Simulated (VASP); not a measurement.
A cell of V (bcc) near equilibrium:

```
CELL_PARAMETERS angstrom
     -1.49397     1.49397     1.49397
      1.49397    -1.49397     1.49397
      1.49397     1.49397    -1.49397
ATOMIC_POSITIONS crystal
  V  0.00000 0.00000 0.00000
```

All values below come from PBE GGA, VASP's PBE PAW potentials (set 64) (plane waves; VASP).

```json
[
 {"run": "as it is", "ΔE (meV/atom)": "0.0", "σxx": "1.63", "σyy": "1.63", "σzz": "1.63", "largest shear component, with its sign (GPa)": "0.00", "largest force (eV/Å)": "0.000"},
 {"run": "after one change", "ΔE (meV/atom)": "20.6", "σxx": "10.56", "σyy": "10.56", "σzz": "8.24", "largest shear component, with its sign (GPa)": "0.00", "largest force (eV/Å)": "0.000"}
]
```
Stress is in GPa, positive when the cell is compressed.

Task: Which change was made?
A. uniaxial strain of -1.5 % along x
B. biaxial strain of +1.5 % in the xy plane
C. biaxial strain of -2.0 % in the xy plane
D. biaxial strain of -1.5 % in the yz plane

Result: C, biaxial strain of -2.0 % in the xy plane

The compound is V in the bcc structure. The run is not spin-polarised, so no magnetic state was tried.
